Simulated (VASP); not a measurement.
Input:

```
CELL_PARAMETERS angstrom
      2.81594     0.00000     0.00000
      0.00000     2.81594     0.00000
      0.00000     0.00000    26.69648
ATOMIC_POSITIONS crystal
  Al 0.50000 0.00000 0.31354
  Al 0.00000 0.50000 0.38812
  Al 0.50000 0.00000 0.46271
  Al 0.00000 0.50000 0.53729
  Al 0.50000 0.00000 0.61188
  Al 0.00000 0.50000 0.68646
```

Method: r2SCAN meta-GGA, VASP's PBE PAW potentials (set 64) (plane waves; VASP 6.6.1). Numerical set-up: PREC = Normal, EDIFF = 1E-5, 400 eV cut-off, 10×10×1 Γ-centred mesh, first-order Methfessel-Paxton smearing of 0.10 eV, potentials Al.

The ions are relaxed. Give the cell that the relaxation ends in.

```
CELL_PARAMETERS angstrom
      2.81594     0.00000     0.00000
      0.00000     2.81594     0.00000
      0.00000     0.00000    26.69648
ATOMIC_POSITIONS crystal
  Al 0.50000 0.00000 0.30979
  Al 0.00000 0.50000 0.38510
  Al 0.50000 0.00000 0.46191
  Al 0.00000 0.50000 0.53809
  Al 0.50000 0.00000 0.61490
  Al 0.00000 0.50000 0.69021
```

How much energy does the relaxation gain?

The energy (σ→0) changes by -4.2 meV/atom, in 7 ionic steps.

The cell is a thin slab with vacuum, built from Al (fcc): (100) face.
